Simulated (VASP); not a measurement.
```
CELL_PARAMETERS angstrom
      4.24897     0.00000     0.00000
     -2.12449     3.67972     0.00000
      0.00000     0.00000    42.96286
ATOMIC_POSITIONS crystal
  Cd 0.33333 0.66667 0.25000
  Cd 0.66667 0.33333 0.75000
  Cd 0.00000 0.00000 0.41670
  Cd 0.00000 0.00000 0.58330
  Cd 0.00000 0.00000 0.08340
  Cd 0.00000 0.00000 0.91660
  I  0.66667 0.33333 0.37710
  I  0.33333 0.66667 0.62290
  I  0.33333 0.66667 0.12310
  I  0.66667 0.33333 0.87690
  I  0.33333 0.66667 0.95640
  I  0.66667 0.33333 0.04360
  I  0.66667 0.33333 0.54370
  I  0.33333 0.66667 0.45630
  I  0.33333 0.66667 0.78970
  I  0.66667 0.33333 0.21030
  I  0.00000 0.00000 0.71040
  I  0.00000 0.00000 0.28960
```

All values below come from PBE GGA, VASP's PBE PAW potentials (set 64) (plane waves; VASP). Run with LREAL = Auto, 300 eV cut-off, 7×7×1 Γ-centred mesh shifted by (0.5, 0.5, 0.5), Gaussian smearing of 0.050 eV, potentials Cd I.

At this cut-off the stress carries a Pulay error, which pulls relaxed volumes low.

### Question
Give the stress tensor in GPa (positive for a compressed cell).

### Answer

```
1.74  0.00  0.00
0.00  1.74  0.00
0.00  0.00  1.56
```
The pressure is its mean diagonal, 1.68 GPa.

The structure comes from a computed database's CdI2 entry; how it stands against other phases isn't given here. The cell was not relaxed at this level.
